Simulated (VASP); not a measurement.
All values below come from PBEsol GGA, VASP's PBE PAW potentials (set 64) (plane waves; VASP 6.6.1).

VASP input:

**KPOINTS**
```
Automatic
0
Gamma
  7 7 4
0 0 0
```

**INCAR**
```
ALGO  =  Normal
DIPOL  =  0.123 0.137 0.151
EDIFF  =  1E-7
ENCUT  =  400
GGA  =  PS
ISIF  =  2
ISMEAR  =  0
LASPH  =  .TRUE.
LCALCPOL  =  .TRUE.
LCHARG  =  .FALSE.
LMAXMIX  =  4
LREAL  =  .FALSE.
LWAVE  =  .FALSE.
NELM  =  100
PREC  =  Accurate
SIGMA  =  0.01
SYSTEM  =  CdS
```

**POSCAR**
```
CdS
1
    2.0629527340    -3.5731387790     0.0000000000
    2.0629527340     3.5731387790    -0.0000000000
    0.0000000000     0.0000000000     6.7034207672
Cd S
2 2
Direct
  0.6666670000   0.3333330000   0.4385000000
  0.3333330000   0.6666670000  -0.0615000000
  0.6666670000   0.3333330000   0.9385000000
  0.3333330000   0.6666670000   0.4385000000
```

POTCAR, in this order: Cd S (PBE.64 set). Program: vasp_std.

The resulting files:

File OSZICAR:
```
       N       E                     dE             d eps       ncg     rms          rms(c)
DAV:   1     0.215726286129E+03    0.21573E+03   -0.15579E+04  1056   0.123E+03
DAV:   2    -0.264496280141E+01   -0.21837E+03   -0.21443E+03  1182   0.331E+02
DAV:   3    -0.139195858273E+02   -0.11275E+02   -0.11241E+02  1254   0.771E+01
DAV:   4    -0.140360017106E+02   -0.11642E+00   -0.11635E+00  1242   0.777E+00
DAV:   5    -0.140381016875E+02   -0.21000E-02   -0.20999E-02  1278   0.100E+00    0.133E+01
DAV:   6    -0.129007160863E+02    0.11374E+01   -0.29137E+00  1444   0.199E+01    0.101E+01
DAV:   7    -0.128727153287E+02    0.28001E-01   -0.10729E+00  1214   0.625E+00    0.403E+00
DAV:   8    -0.128605125386E+02    0.12203E-01   -0.18427E-01  1252   0.487E+00    0.688E-01
DAV:   9    -0.128586282052E+02    0.18843E-02   -0.25888E-02  1190   0.225E+00    0.170E-01
DAV:  10    -0.128586884789E+02   -0.60274E-04   -0.12688E-03  1218   0.358E-01    0.988E-02
DAV:  11    -0.128588012180E+02   -0.11274E-03   -0.61009E-04  1314   0.235E-01    0.851E-02
DAV:  12    -0.128588017220E+02   -0.50406E-06   -0.86061E-05  1224   0.883E-02    0.295E-02
DAV:  13    -0.128588020627E+02   -0.34068E-06   -0.35024E-06  1182   0.136E-02    0.291E-02
DAV:  14    -0.128588038322E+02   -0.17695E-05   -0.62991E-06  1184   0.143E-02    0.192E-02
DAV:  15    -0.128588080937E+02   -0.42615E-05   -0.25199E-05  1258   0.506E-02    0.320E-02
DAV:  16    -0.128588055655E+02    0.25282E-05   -0.35483E-06  1210   0.165E-02    0.204E-02
DAV:  17    -0.128588045486E+02    0.10169E-05   -0.12150E-06  1190   0.621E-03    0.148E-02
DAV:  18    -0.128588036532E+02    0.89545E-06   -0.17503E-06  1220   0.728E-03    0.307E-03
DAV:  19    -0.128588034718E+02    0.18140E-06   -0.64267E-07  1206   0.405E-03    0.344E-03
DAV:  20    -0.128588035365E+02   -0.64760E-07   -0.68692E-08   582   0.157E-03
   1 F= -.12858804E+02 E0= -.12858804E+02  d E =-.587231E-40
```

**OUTCAR**
```
------------------------ aborting loop because EDIFF is reached ----------------------------------------
  FORCE on cell =-STRESS in cart. coord.  units (eV):
  Direction    XX          YY          ZZ          XY          YZ          ZX
  --------------------------------------------------------------------------------------
  Total        4.6998404      4.6998400     -1.9457899      0.0000000      0.0000000      0.0000000
  in kB       76.1952781     76.1952708    -31.5457528      0.0000000      0.0000000      0.0000000
  external PRESSURE =      40.2815987 kB  Pullay stress =       0.0000000 kB
  volume of cell :       98.82
      direct lattice vectors                 reciprocal lattice vectors
     2.062952734 -3.573138779  0.000000000     0.242371040 -0.139932992  0.000000000
     2.062952734  3.573138779  0.000000000     0.242371040  0.139932992  0.000000000
     0.000000000  0.000000000  6.703420767     0.000000000  0.000000000  0.149177567
 POSITION                                       TOTAL-FORCE (eV/Angst)
 -----------------------------------------------------------------------------------
      2.06295     -1.19105      2.93945         0.000000      0.000000     -0.000000
      2.06295      1.19105      6.29116         0.000000     -0.000000     -0.000000
      2.06295     -1.19105      6.29116        -0.000000      0.000000     -0.000000
      2.06295      1.19105      2.93945        -0.000000     -0.000000      0.000000
 -----------------------------------------------------------------------------------
    total drift:                               -0.000000      0.001514      0.000010
  FREE ENERGIE OF THE ION-ELECTRON SYSTEM (eV)
  ---------------------------------------------------
  free  energy   TOTEN  =       -12.8588035365 eV

  energy  without entropy=      -12.8588035365  energy(sigma->0) =      -12.85880354

            Ionic dipole moment: p[ion]=(   -19.30924    -1.80086     9.04962 ) |e| Angst

 Total electronic dipole moment: p[elc]=(    -0.00001     0.00001    -5.26889 ) |e| Angst
```
(Selected blocks of OUTCAR.)

The compound is CdS in the wurtzite structure. It was relaxed first.
